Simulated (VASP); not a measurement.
PtTe2 (1T layered) is relaxed at rising pressure, each step from the one before. Symmetry mostly holds the structure type, and other phases were not tried. The mesh follows the cell, and a change of mesh leaves a small step in the series.

Input:

```xyz
3
Lattice="2.0420 -3.5369 0.0000 2.0420 3.5369 0.0000 0.0000 0.0000 5.3829" Properties=species:S:1:pos:R:3 pbc="T T T"
Te     2.0420     1.1790     1.3632
Te     2.0420    -1.1790     4.0197
Pt     0.0000     0.0000     0.0000
```

These are PBE GGA, VASP's PBE PAW potentials (set 64) (plane waves; VASP) values and carry that method's errors. No dispersion correction is used, so the layers are bound too weakly, and the volume at low pressure and its first drop under pressure come out too large. Run with 500 eV cut-off, 9×9×6 Γ-centred mesh, first-order Methfessel-Paxton smearing of 0.10 eV, potentials Te Pt.

Unless said otherwise, spin-orbit coupling is left out, though it shifts the bands of the heavy elements here.

```json
[
 {"P (GPa)": "0", "V (Å³/atom)": "25.92", "H − H(0) (eV/atom)": "0.000", "space group": "P-3m1", "gap on the mesh (eV)": "0.00", "k-mesh": "9×9×6"},
 {"P (GPa)": "5", "V (Å³/atom)": "23.81", "H − H(0) (eV/atom)": "0.769", "space group": "P-3m1", "gap on the mesh (eV)": "0.00", "k-mesh": "9×9×6"},
 {"P (GPa)": "10", "V (Å³/atom)": "22.65", "H − H(0) (eV/atom)": "1.493", "space group": "P-3m1", "gap on the mesh (eV)": "0.00", "k-mesh": "9×9×6"},
 {"P (GPa)": "20", "V (Å³/atom)": "20.99", "H − H(0) (eV/atom)": "2.850", "space group": "P-3m1", "gap on the mesh (eV)": "0.00", "k-mesh": "9×9×7"},
 {"P (GPa)": "30", "V (Å³/atom)": "19.91", "H − H(0) (eV/atom)": "4.125", "space group": "P-3m1", "gap on the mesh (eV)": "0.00", "k-mesh": "9×9×7"},
 {"P (GPa)": "45", "V (Å³/atom)": "18.70", "H − H(0) (eV/atom)": "5.928", "space group": "P-3m1", "gap on the mesh (eV)": "0.00", "k-mesh": "9×9×7"}
]
```

Pressures at which the relaxation failed are left out.

The compound is PtTe2 in the 1T layered structure.
